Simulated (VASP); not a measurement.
# HgTe (F-43m) in VASP: further runs, part 2 of 2

VASP 6.6.1. Earlier steps stand in the parts before.

### Step 4. Relaxation of volume and atoms at fixed shape, PBEsol

This run uses another cell than the first one, of 34.49 Å³/atom.

INCAR reads:

```
SYSTEM = HgTe
  PREC = Accurate
  ENCUT = 600
  EDIFF = 1E-7
  ISMEAR = -1
  SIGMA = 0.05
  LREAL = Auto
  LASPH = .True.
  NELM = 80
  ALGO = Normal
  ISIF = 8
  LWAVE = .False.
  LCHARG = .False.
  GGA = PS
  IBRION = 2
  NSW = 100
  EDIFFG = -0.03
  LUSENCCL = .False.
```

KPOINTS reads:

```
Automatic mesh
0
Gamma
  1 1 1
  0.5 0.5 0.5
```

POSCAR reads:

```
HgTe
1.0
   13.0204130000      0.0000000000      0.0000000000
    0.0000000000     13.0204130000      0.0000000000
    0.0000000000      0.0000000000     13.0204130000
Hg Te
32 32
Direct
    0.0000000000      0.0000000000      0.0000000000
    0.0000000000      0.0000000000      0.5000000000
    0.0000000000      0.5000000000      0.0000000000
    0.0000000000      0.5000000000      0.5000000000
    0.5000000000      0.0000000000      0.0000000000
    0.5000000000      0.0000000000      0.5000000000
    0.5000000000      0.5000000000      0.0000000000
    0.5000000000      0.5000000000      0.5000000000
    0.2500000000      0.2500000000      0.0000000000
    0.2500000000      0.2500000000      0.5000000000
    0.2500000000      0.7500000000      0.0000000000
    0.2500000000      0.7500000000      0.5000000000
    0.7500000000      0.2500000000      0.0000000000
    0.7500000000      0.2500000000      0.5000000000
    0.7500000000      0.7500000000      0.0000000000
    0.7500000000      0.7500000000      0.5000000000
    0.2500000000      0.0000000000      0.2500000000
    0.2500000000      0.0000000000      0.7500000000
    0.2500000000      0.5000000000      0.2500000000
    0.2500000000      0.5000000000      0.7500000000
    0.7500000000      0.0000000000      0.2500000000
    0.7500000000      0.0000000000      0.7500000000
    0.7500000000      0.5000000000      0.2500000000
    0.7500000000      0.5000000000      0.7500000000
    0.0000000000      0.2500000000      0.2500000000
    0.0000000000      0.2500000000      0.7500000000
    0.0000000000      0.7500000000      0.2500000000
    0.0000000000      0.7500000000      0.7500000000
    0.5000000000      0.2500000000      0.2500000000
    0.5000000000      0.2500000000      0.7500000000
    0.5000000000      0.7500000000      0.2500000000
    0.5000000000      0.7500000000      0.7500000000
    0.1250000000      0.1250000000      0.1250000000
    0.1250000000      0.1250000000      0.6250000000
    0.1250000000      0.6250000000      0.1250000000
    0.1250000000      0.6250000000      0.6250000000
    0.6250000000      0.1250000000      0.1250000000
    0.6250000000      0.1250000000      0.6250000000
    0.6250000000      0.6250000000      0.1250000000
    0.6250000000      0.6250000000      0.6250000000
    0.3750000000      0.3750000000      0.1250000000
    0.3750000000      0.3750000000      0.6250000000
    0.3750000000      0.8750000000      0.1250000000
    0.3750000000      0.8750000000      0.6250000000
    0.8750000000      0.3750000000      0.1250000000
    0.8750000000      0.3750000000      0.6250000000
    0.8750000000      0.8750000000      0.1250000000
    0.8750000000      0.8750000000      0.6250000000
    0.3750000000      0.1250000000      0.3750000000
    0.3750000000      0.1250000000      0.8750000000
    0.3750000000      0.6250000000      0.3750000000
    0.3750000000      0.6250000000      0.8750000000
    0.8750000000      0.1250000000      0.3750000000
    0.8750000000      0.1250000000      0.8750000000
    0.8750000000      0.6250000000      0.3750000000
    0.8750000000      0.6250000000      0.8750000000
    0.1250000000      0.3750000000      0.3750000000
    0.1250000000      0.3750000000      0.8750000000
    0.1250000000      0.8750000000      0.3750000000
    0.1250000000      0.8750000000      0.8750000000
    0.6250000000      0.3750000000      0.3750000000
    0.6250000000      0.3750000000      0.8750000000
    0.6250000000      0.8750000000      0.3750000000
    0.6250000000      0.8750000000      0.8750000000
```

Potentials or basis: VASP PAW PBE potentials, release 64 (Hg, Te).

The run is started by

```console
$ cat potpaw_PBE.64/Hg/POTCAR potpaw_PBE.64/Te/POTCAR > POTCAR
$ mpirun -np 1 vasp_std > vasp.out
```

OUTCAR:

```text
SYSTEM = HgTe
   PREC = Accurate
   ENCUT = 600
   EDIFF = 1E-7
   ISMEAR = -1
   LREAL = Auto
   LASPH = .True.
   NELM = 80
   ISIF = 8
   GGA = PS
   IBRION = 2
   NSW = 100
   EDIFFG = -0.03

 ion  position               nearest neighbor table
   1  0.000  0.000  0.000-  33 2.82  47 2.82  54 2.82  60 2.82
   2  0.000  0.000  0.500-  34 2.82  48 2.82  53 2.82  59 2.82
   3  0.000  0.500  0.000-  35 2.82  45 2.82  56 2.82  58 2.82
   4  0.000  0.500  0.500-  36 2.82  46 2.82  55 2.82  57 2.82
   5  0.500  0.000  0.000-  37 2.82  43 2.82  50 2.82  64 2.82
   6  0.500  0.000  0.500-  38 2.82  44 2.82  49 2.82  63 2.82
[... 56 lines left out ...]
  63  0.625  0.875  0.375-   6 2.82  16 2.82  21 2.82  31 2.82
  64  0.625  0.875  0.875-   5 2.82  15 2.82  22 2.82  32 2.82

  LATTYP: Found a simple cubic cell.
 ALAT       =    13.0204130000

  Lattice vectors:

 A1 = (  13.0204130000,   0.0000000000,   0.0000000000)
 A2 = (   0.0000000000,  13.0204130000,   0.0000000000)
 A3 = (   0.0000000000,   0.0000000000,  13.0204130000)

Analysis of symmetry for initial positions (statically):
=====================================================================
 Subroutine PRICEL returns following result:

  LATTYP: Found a face centered cubic cell.
 ALAT       =     6.5102065000

  Lattice vectors:

 A1 = (   3.2551032500,  -3.2551032500,   0.0000000000)
 A2 = (   3.2551032500,   0.0000000000,   3.2551032500)
 A3 = (   0.0000000000,  -3.2551032500,   3.2551032500)

  32 primitive cells build up your supercell.

 Routine SETGRP: Setting up the symmetry group for a
 simple cubic supercell.

 Subroutine GETGRP returns: Found 24 space group operations
 (whereof 24 operations were pure point group operations)
 out of a pool of 48 trial point group operations.

The static configuration has the point symmetry T_d .

Analysis of symmetry for dynamics (positions and initial velocities):
=====================================================================
 Subroutine PRICEL returns following result:

  LATTYP: Found a face centered cubic cell.
 ALAT       =     6.5102065000

  Lattice vectors:

 A1 = (   3.2551032500,  -3.2551032500,   0.0000000000)
 A2 = (   3.2551032500,   0.0000000000,   3.2551032500)
 A3 = (   0.0000000000,  -3.2551032500,   3.2551032500)

  32 primitive cells build up your supercell.

 Routine SETGRP: Setting up the symmetry group for a
 simple cubic supercell.

 Subroutine GETGRP returns: Found 24 space group operations
 (whereof 24 operations were pure point group operations)
 out of a pool of 48 trial point group operations.

The dynamic configuration has the point symmetry T_d .

 Subroutine INISYM returns: Found 24 space group operations
[... 115 lines left out ...]

 Free energy of the ion-electron system (eV)
  ---------------------------------------------------
  ext. energy  EPLUGINS =         0.00000000
  ---------------------------------------------------
  free energy    TOTEN  =      -136.85793073 eV

  energy without entropy =     -136.85786905  energy(sigma->0) =     -136.85789989

------------------------ aborting loop because EDIFF is reached ----------------------------------------

  FORCE on cell =-STRESS in cart. coord.  units (eV):
  Direction    XX          YY          ZZ          XY          YZ          ZX
  --------------------------------------------------------------------------------------
  -------------------------------------------------------------------------------------
  Total        5.3435012      5.3435012      5.3435012     -0.0000000      0.0000000     -0.0000000
  in kB        3.8784859      3.8784859      3.8784859     -0.0000000      0.0000000     -0.0000000
  external PRESSURE =       3.8784859 kB  Pullay stress =       0.0000000 kB

 VOLUME and BASIS-vectors are now :
 -----------------------------------------------------------------------------
  energy-cutoff  :      600.00
  volume of cell :     2207.37
      direct lattice vectors                 reciprocal lattice vectors
    13.020413000  0.000000000  0.000000000     0.076802479  0.000000000  0.000000000
     0.000000000 13.020413000  0.000000000     0.000000000  0.076802479  0.000000000
     0.000000000  0.000000000 13.020413000     0.000000000  0.000000000  0.076802479

 POSITION                                       TOTAL-FORCE (eV/Angst)
 -----------------------------------------------------------------------------------
      0.00000      0.00000      0.00000         0.000000     -0.000000      0.000000
      0.00000      0.00000      6.51021         0.000000     -0.000000     -0.000000
      0.00000      6.51021      0.00000         0.000000     -0.000000     -0.000000
      0.00000      6.51021      6.51021        -0.000000     -0.000000     -0.000000
      6.51021      0.00000      0.00000         0.000000      0.000000     -0.000000
      6.51021      0.00000      6.51021        -0.000000      0.000000      0.000000
[... 56 lines left out ...]
      8.13776     11.39286      4.88265        -0.000000      0.000000      0.000000
      8.13776     11.39286     11.39286         0.000000      0.000000      0.000000
 -----------------------------------------------------------------------------------
    total drift:                                0.000000      0.000000      0.000000

  FREE ENERGIE OF THE ION-ELECTRON SYSTEM (eV)
  ---------------------------------------------------
  free  energy   TOTEN  =      -136.8579307340 eV

  energy  without entropy=     -136.8578690522  energy(sigma->0) =     -136.85789989

--------------------------------------- Ionic step        2  -------------------------------------------

 number of electron     576.0000123 magnetization

 Free energy of the ion-electron system (eV)
  ---------------------------------------------------
  ext. energy  EPLUGINS =         0.00000000
  ---------------------------------------------------
  free energy    TOTEN  =      -136.88954972 eV

  energy without entropy =     -136.88947569  energy(sigma->0) =     -136.88951271

 E-fermi :   2.7932     XC(G=0):  -8.7658

 val. band max:        2.1276780574   @ k =   0.5000   0.5000   0.5000
 cond. band min:       3.4240890803   @ k =   0.5000   0.5000   0.5000
 fundamental gap:      1.2964110229
 Fermi energy:         2.7932123008

 k-point     1 :       0.5000    0.5000    0.5000
  band No.  band energies     occupation
      1      -8.8824      2.00000
      2      -8.8824      2.00000
      3      -8.8824      2.00000
      4      -8.8824      2.00000
      5      -8.8824      2.00000
      6      -8.8824      2.00000
[... 292 lines left out ...]
    299       4.7435      0.00000
    300       4.7435      0.00000
 [bands above 300 left out]

------------------------ aborting loop because EDIFF is reached ----------------------------------------

  FORCE on cell =-STRESS in cart. coord.  units (eV):
  Direction    XX          YY          ZZ          XY          YZ          ZX
  --------------------------------------------------------------------------------------
  -------------------------------------------------------------------------------------
  Total       -0.3147118     -0.3147118     -0.3147118      0.0000000     -0.0000000      0.0000000
  in kB       -0.2256898     -0.2256898     -0.2256898      0.0000000     -0.0000000      0.0000000
  external PRESSURE =      -0.2256898 kB  Pullay stress =       0.0000000 kB

 VOLUME and BASIS-vectors are now :
 -----------------------------------------------------------------------------
  energy-cutoff  :      600.00
  volume of cell :     2234.15
      direct lattice vectors                 reciprocal lattice vectors
    13.072857734  0.000000000  0.000000000     0.076494369  0.000000000  0.000000000
     0.000000000 13.072857734  0.000000000     0.000000000  0.076494369  0.000000000
     0.000000000  0.000000000 13.072857734     0.000000000  0.000000000  0.076494369

 POSITION                                       TOTAL-FORCE (eV/Angst)
 -----------------------------------------------------------------------------------
      0.00000     13.07286      0.00000         0.000000      0.000000      0.000000
      0.00000     13.07286      6.53643         0.000000     -0.000000      0.000000
      0.00000      6.53643     13.07286         0.000000      0.000000      0.000000
     13.07286      6.53643      6.53643         0.000000     -0.000000      0.000000
      6.53643      0.00000     13.07286         0.000000     -0.000000      0.000000
      6.53643      0.00000      6.53643         0.000000     -0.000000      0.000000
[... 56 lines left out ...]
      8.17054     11.43875      4.90232        -0.000000     -0.000000     -0.000000
      8.17054     11.43875     11.43875        -0.000000     -0.000000     -0.000000
 -----------------------------------------------------------------------------------
    total drift:                                0.000000      0.000000      0.000000

  FREE ENERGIE OF THE ION-ELECTRON SYSTEM (eV)
  ---------------------------------------------------
  free  energy   TOTEN  =      -136.8895497224 eV

  energy  without entropy=     -136.8894756927  energy(sigma->0) =     -136.88951271

 reached required accuracy - stopping structural energy minimisation
```

Wall time 5 min (1 × NVIDIA H100 80GB with 1 thread of Intel Xeon 8481C, shared host); peak memory 2.6 GiB.

Results:

```yaml
Free_energy: -136.8895 eV
Relaxed_volume: 34.91 Å³/atom
Relaxed_cell: a = 13.073 Å, b = 13.073 Å, c = 13.073 Å, α = 90.00°, β = 90.00°, γ = 90.00°
Space_group_after_relaxing_to_0.1_Å: F-43m (No. 216)
Energy_gained_by_relaxing: 0.5 meV/atom
Ionic_steps: 2
Pressure_after_relaxing: 0.0 GPa
Band_gap_on_the_k_mesh: 1.30 eV
```

Step by step:
| step | energy change (eV) | largest force (eV/Å) | pressure (GPa) | volume (Å³) |
| --- | --- | --- | --- | --- |
| 1 | 0.0000 | 0.0000 | 0.39 | 2207.37 |
| 2 | -0.0316 | 0.0000 | -0.02 | 2234.15 |

Final structure:
```
CELL_PARAMETERS angstrom
13.07286 0.00000 0.00000
0.00000 13.07286 0.00000
0.00000 0.00000 13.07286
ATOMIC_POSITIONS crystal
Hg 0.00000 0.00000 0.00000
Hg 0.00000 0.00000 0.50000
Hg 0.00000 0.50000 0.00000
Hg 0.00000 0.50000 0.50000
Hg 0.50000 0.00000 0.00000
Hg 0.50000 0.00000 0.50000
Hg 0.50000 0.50000 0.00000
Hg 0.50000 0.50000 0.50000
Hg 0.25000 0.25000 0.00000
Hg 0.25000 0.25000 0.50000
Hg 0.25000 0.75000 0.00000
Hg 0.25000 0.75000 0.50000
Hg 0.75000 0.25000 0.00000
Hg 0.75000 0.25000 0.50000
Hg 0.75000 0.75000 0.00000
Hg 0.75000 0.75000 0.50000
Hg 0.25000 0.00000 0.25000
Hg 0.25000 0.00000 0.75000
Hg 0.25000 0.50000 0.25000
Hg 0.25000 0.50000 0.75000
Hg 0.75000 0.00000 0.25000
Hg 0.75000 0.00000 0.75000
Hg 0.75000 0.50000 0.25000
Hg 0.75000 0.50000 0.75000
Hg 0.00000 0.25000 0.25000
Hg 0.00000 0.25000 0.75000
Hg 0.00000 0.75000 0.25000
Hg 0.00000 0.75000 0.75000
Hg 0.50000 0.25000 0.25000
Hg 0.50000 0.25000 0.75000
Hg 0.50000 0.75000 0.25000
Hg 0.50000 0.75000 0.75000
Te 0.12500 0.12500 0.12500
Te 0.12500 0.12500 0.62500
Te 0.12500 0.62500 0.12500
Te 0.12500 0.62500 0.62500
Te 0.62500 0.12500 0.12500
Te 0.62500 0.12500 0.62500
Te 0.62500 0.62500 0.12500
Te 0.62500 0.62500 0.62500
Te 0.37500 0.37500 0.12500
Te 0.37500 0.37500 0.62500
Te 0.37500 0.87500 0.12500
Te 0.37500 0.87500 0.62500
Te 0.87500 0.37500 0.12500
Te 0.87500 0.37500 0.62500
Te 0.87500 0.87500 0.12500
Te 0.87500 0.87500 0.62500
Te 0.37500 0.12500 0.37500
Te 0.37500 0.12500 0.87500
Te 0.37500 0.62500 0.37500
Te 0.37500 0.62500 0.87500
Te 0.87500 0.12500 0.37500
Te 0.87500 0.12500 0.87500
Te 0.87500 0.62500 0.37500
Te 0.87500 0.62500 0.87500
Te 0.12500 0.37500 0.37500
Te 0.12500 0.37500 0.87500
Te 0.12500 0.87500 0.37500
Te 0.12500 0.87500 0.87500
Te 0.62500 0.37500 0.37500
Te 0.62500 0.37500 0.87500
Te 0.62500 0.87500 0.37500
Te 0.62500 0.87500 0.87500
```

Caveat: the PAW data sets were made with another functional, which shifts forces and pressure a little; spin-orbit coupling is left out, which moves the levels of the heavy elements; a shifted mesh leaves out Γ, where band edges can lie.

### Step 5. Overview

| task | level | cell | k mesh | cutoff (eV) | gap on the mesh (eV) | pressure (GPa) |
| --- | --- | --- | --- | --- | --- | --- |
| single point | r2SCAN | a = 13.060 Å, 64 atoms | 1 × 1 × 1 | 520 | none | 1.4 |
| single point | PBEsol | a = 13.060 Å, 64 atoms | 1 × 1 × 1, shifted | 520 | 1.30 | 0.1 |
| relaxation of volume and atoms at fixed shape | PBEsol | relaxed from a = 13.020 Å, 64 atoms | 1 × 1 × 1, shifted | 600 | 1.30 | 0.0 |

Alike in all rows: potentials or basis VASP PAW PBE potentials, release 64 (Hg, Te); no spin polarisation; smearing fermi-dirac 0.05 eV.

Caveats: some runs use coarse meshes; the PAW data sets were made with another functional, which shifts forces and pressure a little; spin-orbit coupling is left out, which moves the levels of the heavy elements; a shifted mesh leaves out Γ, where band edges can lie (at least some runs); semilocal functionals underestimate gaps, and a narrow one can read as zero (at least some runs).

Total energies depend on the potentials used, so only differences within one code and one set of settings carry meaning.

The gap in the log of VASP goes by the Fermi energy; the results here count the filled bands.